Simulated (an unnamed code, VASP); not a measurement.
# HfO2: VASP beside the unnamed code, part 2 of 3

Wanted: the spread between two codes on one cell, functional and k mesh. The cell is taken from a series of runs on this material, whose earlier steps may have relaxed, scaled, displaced or heated it; both programs get it as it stands.

VASP 6.6.1 and the unnamed code.

So far: Starting point; VASP: zone-centre phonons, PBE, pair 1.

**3. The unnamed code: zone-centre phonons, PBE, pair 1**

Level of this step: the unnamed code beside VASP: Kohn-Sham DFT, plane waves, PBE (unnamed code).

The unnamed code runs on its PAW soft_1 files.

The same cell, functional and mesh now go to the unnamed code, which takes its cutoff from its data sets.

input.yaml reads:

```yaml
crystal:
  lattice:
    - [3.2523832784, 0.0, 0.0]
    - [-1.6261916392, 2.816646542, 0.0]
    - [0.0, 0.0, 28.308]
  atoms:
    - { symbol: Hf, position: [0.0, 0.0, 0.3532570298] }
    - { symbol: O, position: [0.3333333333, 0.6666666667, 0.3875245385] }
    - { symbol: O, position: [0.6666666667, 0.3333333333, 0.3189895211] }
  periodic: [true, true, false]
kpoints:
  mp_grid: { grid: [9, 9, 1] }
hamiltonian:
  xc: pbe
  pseudopotentials: { kind: paw, paw: { folder: soft_1 } }
scf:
  occupations: { method: fixed }
output:
  eigenvalues: true
phonons:
  method: dfpt
```

Launch:

```
$ dft run input.yaml --threads 4 --pin off --max-ram 16384MiB --backend cpu --events-out ev --progress --plain --runs-dir out
```

Numbers of over 12 decimals in the logs are rounded to 6 here.

Log:

```text
Warning: crystal.symmetry: narrowed to the stabiliser of the run's FFT grids — unitary ops 12 → 6. A phonons.method: dfpt run fills in the rows of the dynamical matrix that it does not solve by its symmetry operations, which is exact only for operations that map its FFT grids onto themselves: filled in by any other, the frequencies could depend on the order in which like atoms are typed, or, by more than the grids' own error, on where the crystal sits among the grids' points. Excluded: 6 operations. The run can therefore solve more perturbations, solve them on more k-points, or both, and cost more. [rest of the remark cut]
Engine: dft, aarch64-unknown-linux-gnu
Pseudopotentials: kind: paw
Pseudopotential: Hf, paw, valence charge 26, recommended cutoff 420 eV (normal), soft_1/Hf.paw
Pseudopotential: O, paw, valence charge 6, recommended cutoff 420 eV (normal), soft_1/O.paw
Functional definition: PBE
  parameter kappa = 0.804
  parameter beta = 0.066725
  exchange = pbe_x(kappa = kappa, mu = beta*pi^2/3)
  correlation = pbe_c(beta = beta)
Crystal: 3 atoms, lattice volume = 259.324 Å³
Basis set: ecut = 420 eV, 5159 PW (Γ), exchange–correlation on 48×48×384 points (8 copies of the dense FFT grid, shifted against one another)
Bands: 23, of which v1, the nominal top of the filled ones, is band 19 counted from 1 (18 counted from 0)
Symmetry: 12 space group operations
k-points: 25 of 81 (irreducible under 2 space group operations, time reversal used)
Non-local potential: Hf, projectors of the file, l = 0: 3, l = 1: 2, l = 2: 2, l = 3: 3
Non-local potential: O, projectors of the file, l = 0: 2, l = 1: 2, l = 2: 1
PAW form: soft (Blöchl's): semilocal exchange-correlation on the pseudo side does not see the compensation charge
PAW one-centre angular grid: Hf, 590 points (default); XC on 64 Gauss nodes
PAW one-centre angular grid: O, 110 points (default); XC on 64 Gauss nodes
Initial density: superposition of atomic densities (neutral atoms: chi_scale 0, normalization atom)
Initial wavefunctions: pseudopotential atomic-orbital guess
Functional: x = pbe(κ = 0.804, μ = 0.219515), c = pbe(β = 0.066725)
SCF iter   1: F=—  HF=-16865.931673 eV  |F-HF|=—  |Δ(HF+E_count)|=         —  Δρ=7.33e-2  dr2=1.49e1  ethr=3.10e-3  ⟨swp⟩=6.4  Hψ=2939  notcnv=0  defer=43
preconditioner: auto → none  [insulator: Δε(μ)=7.678 eV  Ē_g=17.997 eV  n_scr=16 (ndim 8)  ℏωp=13.8 eV  f_vac=0.810  ε∞_Penn≈1.6]
SCF iter   2: F=—  HF=-16863.689426 eV  |F-HF|=—  |Δ(HF+E_count)|=    2.24e0  Δρ=6.50e-2  dr2=8.03e0  ethr=3.10e-3  ⟨swp⟩=5.0  Hψ=2079  notcnv=0  defer=39
SCF iter   3: F=—  HF=-16861.878588 eV  |F-HF|=—  |Δ(HF+E_count)|=    1.81e0  Δρ=1.11e-2  dr2=2.68e-1  ethr=3.10e-3  ⟨swp⟩=4.4  Hψ=1764  notcnv=0  defer=49
SCF iter   4: F=—  HF=-16861.850779 eV  |F-HF|=—  |Δ(HF+E_count)|=   2.78e-2  Δρ=3.87e-3  dr2=3.49e-2  ethr=7.06e-4  ⟨swp⟩=4.0  Hψ=1485  notcnv=0  defer=49
SCF iter   5: F=—  HF=-16861.843179 eV  |F-HF|=—  |Δ(HF+E_count)|=   7.60e-3  Δρ=1.10e-3  dr2=4.34e-3  ethr=9.18e-5  ⟨swp⟩=3.0  Hψ=1308  notcnv=0  defer=49
SCF iter   6: F=—  HF=-16861.842085 eV  |F-HF|=—  |Δ(HF+E_count)|=   1.09e-3  Δρ=1.83e-4  dr2=7.49e-5  ethr=1.14e-5  ⟨swp⟩=3.6  Hψ=1327  notcnv=0  defer=49
SCF iter   7: F=—  HF=-16861.842069 eV  |F-HF|=—  |Δ(HF+E_count)|=   1.52e-5  Δρ=9.28e-5  dr2=1.77e-5  ethr=1.97e-7  ⟨swp⟩=4.0  Hψ=1497  notcnv=0  defer=50
SCF iter   8: F=—  HF=-16861.842073 eV  |F-HF|=—  |Δ(HF+E_count)|=   3.85e-6  Δρ=4.96e-5  dr2=9.18e-6  ethr=4.67e-8  ⟨swp⟩=2.9  Hψ=1197  notcnv=0  defer=47
SCF iter   9: F=—  HF=-16861.842072 eV  |F-HF|=—  |Δ(HF+E_count)|=   1.10e-6  Δρ=1.26e-5  dr2=5.56e-7  ethr=2.42e-8  ⟨swp⟩=3.6  Hψ=1343  notcnv=0  defer=43
SCF iter  10: F=—  HF=-16861.842068 eV  |F-HF|=—  |Δ(HF+E_count)|=   3.82e-6  Δρ=1.93e-6  dr2=1.25e-8  ethr=1.46e-9  ⟨swp⟩=2.7  Hψ=1160  notcnv=0  defer=45
SCF iter  11: F=—  HF=-16861.842068 eV  |F-HF|=—  |Δ(HF+E_count)|=   4.01e-9  Δρ=1.99e-7  dr2=1.15e-10  ethr=3.28e-11  ⟨swp⟩=4.0  Hψ=1600  notcnv=0  defer=45
SCF iter  12: F=-16861.842068 eV  HF=-16861.842068 eV  |F-HF|=2.55e-11  |Δ(HF+E_count)|=  5.82e-11  Δρ=6.02e-8  dr2=4.98e-12  ethr=1.00e-12  ⟨swp⟩=21.0  Hψ=6515  notcnv=0
SCF 1 converged in 12 iterations: F = -16861.842068 eV  dr2 = 4.98e-12
  greatest PAW one-centre occupation: 0.999 electrons in one spin orbital (limit 2), on the Hf atom at site 0 (counted from 0), in its partial waves of l = 0
DFPT response loops at Γ: preconditioner auto → none (the input reference at scf.mixing.eps_inf says where Resta's filter doesn't serve); β = 0.50; Broyden in place of MSR1
SCF converged after 12 iterations
Free energy (F): -16861.842068 eV
Harris-Foulkes:  -16861.842068 eV  (|F-HF|=2.55e-11)
Internal energy: -16861.842068 eV  (E = F + TS)
E sigma→0 (E₀):  -16861.842068 eV
Fermi energy:    -7.854871 eV
--- Per-component energies (eV) ---
  E_band       = -817.366792
  E_kinetic    = 740.511997
  E_local      = -96345.737685  (includes V_loc(G=0)·N_el)
  E_nonlocal   = 168.779419
  E_hartree    = 47602.874016
  E_xc         = -408.876809
  E_vxc        = -436.347437  (∫ρ·V_xc dr)
  E_paw        = -8025.439642  (= ΣΔE_a)
  E_vpaw       = -150.322781  (= ΣTr[D̂ρ^β])
  E_aug_tail   = 0.001517  (compensation charges beyond the density's cutoff)
  E_ewald      = 39406.045119
  E_smearing   = -0.000000  (= −TS)
  E_closure    = 0.000000  (closes the sum)
  Σ components = -16861.842068   (vs F -16861.842068, Δ=0.00e0)
--- Band table (eV; the first three rows and the last of 25) ---
  k-point 0: bands = [... 15 lower, -11.0435, -8.4263, -8.0522, -8.0522, -2.7116, -2.7116, -2.3712, -0.5496]
  k-point 1: bands = [... 15 lower, -10.9052, -8.5701, -8.2331, -8.2251, -2.7354, -2.4301, -2.0134, -0.4354]
  k-point 2: bands = [... 15 lower, -10.6340, -9.3589, -8.5706, -7.9543, -2.8193, -1.7906, -1.5547, -0.1941]
  k-point 24: bands = [... 15 lower, -10.2813, -9.2489, -9.1217, -7.9803, -2.4097, -2.0081, -1.1714, 1.1694]
--- Phonons (Γ-DFPT): 6 representative perturbations + reference, on 25 of 81 k-points (Σ response iterations 27) ---
  ASR residual: 7.713e-5 → 0.000e0 eV/Å²; symmetrization residual: 5.336e-6 eV/Å²
  The last average, over the group as it would stand without the narrowing to the FFT grids, took up to 1.527e-5 eV/Å² of the zone centre's force constants
  ASR residual per site (eV/Å²): 2.34e-5 5.45e-5 7.71e-5
  Γ frequencies (cm⁻¹): 0.00 0.00 0.00 257.22 257.22 505.07 505.07 522.27 537.73
  non-analytic LO–TO correction: not included (Born effective charges unavailable; polar crystals: no LO–TO splitting at Γ)
```

It took 35 s on 4 threads of Arm Neoverse V1, shared host; peak memory 0.95 GiB.

**4. Differences**

Known differences besides the potentials themselves: fixed occupations in the unnamed code, narrow Gaussian smearing in VASP; the unnamed code cuts the interaction across the vacuum, VASP repeats the sheet without a dipole correction; the data sets hold 38 valence electrons in the unnamed code (on its PAW soft_1 files) and 22 in VASP; the cutoff is 420 eV in the unnamed code and 600 eV in VASP. Total energies have different zeros and are not compared.

Compared:

| quantity | unnamed code | VASP | difference |
| --- | --- | --- | --- |
| optical mode 1 to 2 (cm⁻¹) | 257.2 | 253.6 | +1.43 % |
| optical mode 3 to 4 (cm⁻¹) | 505.1 | 500.5 | +0.92 % |
| optical mode 5 (cm⁻¹) | 522.3 | 517.2 | +0.97 % |
| optical mode 6 (cm⁻¹) | 537.7 | 536.9 | +0.15 % |

Modes are paired by rising frequency, not by their patterns, so a pair may set unlike modes beside each other; they are those without the splitting of longitudinal modes. Where the cell holds vacuum, a pressure given here is an average over it and none of the material.

**5. VASP: zone-centre phonons, PBE, pair 2**

Second derivatives magnify differences that forces hide, and they need a tight electronic threshold.

INCAR reads:

```
SYSTEM = HfO2
PREC = Accurate
ENCUT = 600
EDIFF = 1E-08
NELM = 120
ISMEAR = 0
SIGMA = 0.01
LREAL = .FALSE.
ALGO = Normal
GGA = PE
NBANDS = 17
LASPH = .TRUE.
LORBIT = 11
LWAVE = .FALSE.
LCHARG = .FALSE.
ISIF = 2
IBRION = 8
GGA_COMPAT = .FALSE.
EFERMI = MIDGAP
NELMDL = -8
KPAR = 2
```

POSCAR reads:

```
HfO2
1.0
    3.2849071112      0.0000000000      0.0000000000
   -1.6424535556      2.8166465420      0.0000000000
    0.0000000000      0.0000000000     28.3080000000
Hf O
1 2
Direct
    0.0000000000      0.0000000000      0.3532570298
    0.3337632396      0.6675264792      0.3872581799
    0.6662367604      0.3324735208      0.3192558797
```

KPOINTS reads:

```
Automatic mesh
0
Gamma
9 9 1
0 0 0
```

PAW data sets: Hf_pv and O (PBE family, release 64).

Launch:

```
$ mpirun -np 2 vasp_std
```

Log:

```text
[... set-up lines as in an earlier step ...]
 entering main loop
       N       E                     dE             d eps       ncg     rms          rms(c)
DAV:   1     0.151184393538E+03    0.15118E+03   -0.10626E+04  1058   0.106E+03
DAV:   2    -0.126524080632E+02   -0.16384E+03   -0.15866E+03  1207   0.219E+02
DAV:   3    -0.350819848006E+02   -0.22430E+02   -0.22367E+02   989   0.845E+01
DAV:   4    -0.354687805601E+02   -0.38680E+00   -0.38571E+00  1298   0.126E+01
[...]
DAV:  27    -0.298305105190E+02   -0.18277E-06   -0.10066E-09   796   0.115E-04    0.393E-05
DAV:  28    -0.298305105452E+02   -0.26236E-07    0.36800E-11   905   0.510E-05    0.133E-05
DAV:  29    -0.298305105543E+02   -0.90745E-08    0.16056E-10   828   0.323E-05
   1 F= -.29830511E+02 E0= -.29830511E+02  d E =0.000000E+00
 Linear response reoptimize wavefunctions to high precision
DAV:   1    -0.298305105582E+02   -0.39231E-08    0.19793E-10   873   0.193E-05
DAV:   2    -0.298305105582E+02    0.20009E-10    0.20209E-10   844   0.375E-06
 Linear response DOF=           6
 Linear response progress:
[...]
RMM:  14    -0.363813107720E+00   -0.11952E-07    0.24325E-09  1610   0.193E-04    0.550E-06
RMM:  15    -0.363813095443E+00    0.12278E-07    0.35482E-08  1652   0.191E-04    0.540E-06
RMM:  16    -0.363813101207E+00   -0.57648E-08   -0.17757E-08  1668   0.193E-04    0.652E-06
 first order change of Fermi-energy   0.88647E+00
 force on displaced ion       2 direction 2 :  -0.000  -8.944  -0.201
 Linear response progress:
  Degree of freedom:   6/  6
       N       E                     dE             d eps       ncg     rms          rms(c)
RMM:   1    -0.398415613392E+00   -0.39842E+00    0.28956E-01  1951   0.375E+00
RMM:   2    -0.393545256117E+00    0.48704E-02   -0.83722E-03  1404   0.588E-01    0.665E-01
RMM:   3    -0.394213642471E+00   -0.66839E-03   -0.14544E-03  1486   0.213E-01    0.424E-01
RMM:   4    -0.395814510763E+00   -0.16009E-02   -0.13255E-03  1408   0.216E-01    0.521E-02
[...]
RMM:  19    -0.394878494304E+00    0.74634E-07    0.58995E-08  1651   0.217E-04    0.350E-06
RMM:  20    -0.394878476772E+00    0.17532E-07    0.22973E-08  1679   0.212E-04    0.640E-06
RMM:  21    -0.394878475886E+00    0.88653E-09    0.11486E-09  1689   0.199E-04    0.202E-06
 first order change of Fermi-energy  -0.29741E+01
 force on displaced ion       2 direction 3 :   0.000  -0.178 -14.876
 Linear response finished
```

From OUTCAR (step 5):

```text
  Total       -1.7522642     -1.0363381     -0.4762923      0.0000000     -0.0072317      0.0000000
  in kB      -10.7187843     -6.3393895     -2.9135301      0.0000000     -0.0442371      0.0000000
  external PRESSURE =      -6.6572346 kB  Pullay stress =       0.0000000 kB

 POSITION                                       TOTAL-FORCE (eV/Angst)
 -----------------------------------------------------------------------------------
      0.00000      0.00000     10.00000         0.000000      0.000000      0.000000
      0.00000      1.88019     10.96250         0.000000     -0.003680     -0.202566
      1.64245      0.93646      9.03750        -0.000000      0.003680      0.202566
 -----------------------------------------------------------------------------------
    total drift:                               -0.000000      0.000001      0.000023

[... 2 further parts left out ...]
```

**6. The unnamed code: zone-centre phonons, PBE, pair 2**

The same cell, functional and mesh now go to the unnamed code, which takes its cutoff from its data sets.

The cell is taken from a series of runs on this material, whose earlier steps may have relaxed, scaled, displaced or heated it; both programs get it as it stands.

input.yaml, the sections that differ from step 3:

```yaml
crystal:
  lattice:
    - [3.2849071112, 0.0, 0.0]
    - [-1.6424535556, 2.816646542, 0.0]
    - [0.0, 0.0, 28.308]
  atoms:
    - { symbol: Hf, position: [0.0, 0.0, 0.3532570298] }
    - { symbol: O, position: [0.3337632396, 0.6675264792, 0.3872581799] }
    - { symbol: O, position: [0.6662367604, 0.3324735208, 0.3192558797] }
  periodic: [true, true, false]
# kpoints, hamiltonian, scf, output, phonons: as in step 3
```

Launch:

```
$ dft run input.yaml --threads 4 --pin off --max-ram 16384MiB --backend cpu --events-out ev --progress --plain --runs-dir out
```

Log:

```text
[...]
Crystal: 3 atoms, lattice volume = 261.918 Å³
Basis set: ecut = 420 eV, 5227 PW (Γ), exchange–correlation on 48×48×384 points (8 copies of the dense FFT grid, shifted against one another)
Bands: 23, of which v1, the nominal top of the filled ones, is band 19 counted from 1 (18 counted from 0)
Symmetry: 4 space group operations
[...]
k-point 2: bands = [... 15 lower, -10.5630, -9.2799, -8.5596, -7.8999, -2.7951, -1.8210, -1.5835, -0.1779]
  k-point 24: bands = [... 15 lower, -10.2445, -9.1483, -9.0850, -7.9206, -2.4126, -1.9500, -1.3079, 1.0641]
[...]
ASR residual: 8.903e-5 → 0.000e0 eV/Å²; symmetrization residual: 3.906e-6 eV/Å²
[...]
ASR residual per site (eV/Å²): 8.02e-5 8.58e-5 8.90e-5
  Γ frequencies (cm⁻¹): 0.00 0.00 0.00 242.97 254.20 498.27 505.25 517.04 533.25
[...]
[key lines of the parts left out:]
SCF converged after 11 iterations
Free energy (F): -16861.837547 eV
Fermi energy:    -7.798966 eV
```

Elapsed: 52 s, on 4 threads of Arm Neoverse V1, shared host; peak memory 0.95 GiB.

**7. Side by side**

What differs besides the data sets and the points named for the pairs above, as far as they apply: the data sets hold 38 valence electrons in the unnamed code (on its PAW soft_1 files) and 22 in VASP. Total energies have different zeros and are not compared.

Compared:

| quantity | unnamed code | VASP | difference |
| --- | --- | --- | --- |
| optical mode 1 (cm⁻¹) | 243.0 | 238.8 | +1.76 % |
| optical mode 2 (cm⁻¹) | 254.2 | 250.7 | +1.40 % |
| optical mode 3 (cm⁻¹) | 498.3 | 493.5 | +0.97 % |
| optical mode 4 (cm⁻¹) | 505.2 | 500.5 | +0.95 % |
| optical mode 5 (cm⁻¹) | 517.0 | 512.0 | +0.98 % |
| optical mode 6 (cm⁻¹) | 533.2 | 532.5 | +0.14 % |

Modes are paired by rising frequency, not by their patterns, so a pair may set unlike modes beside each other; they are those without the splitting of longitudinal modes. Where the cell holds vacuum, a pressure given here is an average over it and none of the material.

(Part 2 of 3 ends here.)

[Lines on the potential files, build, host, timing and source positions are cut from VASP's logs without a mark.]

[Logs are printed without paths, hosts, clocks, repeated set-up lines and the standing remarks that a program may print on its own settings, such as how far it seeks lower states.]

[Hosts, paths, dates, database ids (printed as entryN), source tags and the programs' standing remarks are cut or masked in the printed files.]

[VASP runs that did not converge can be left out without a line of their own.]
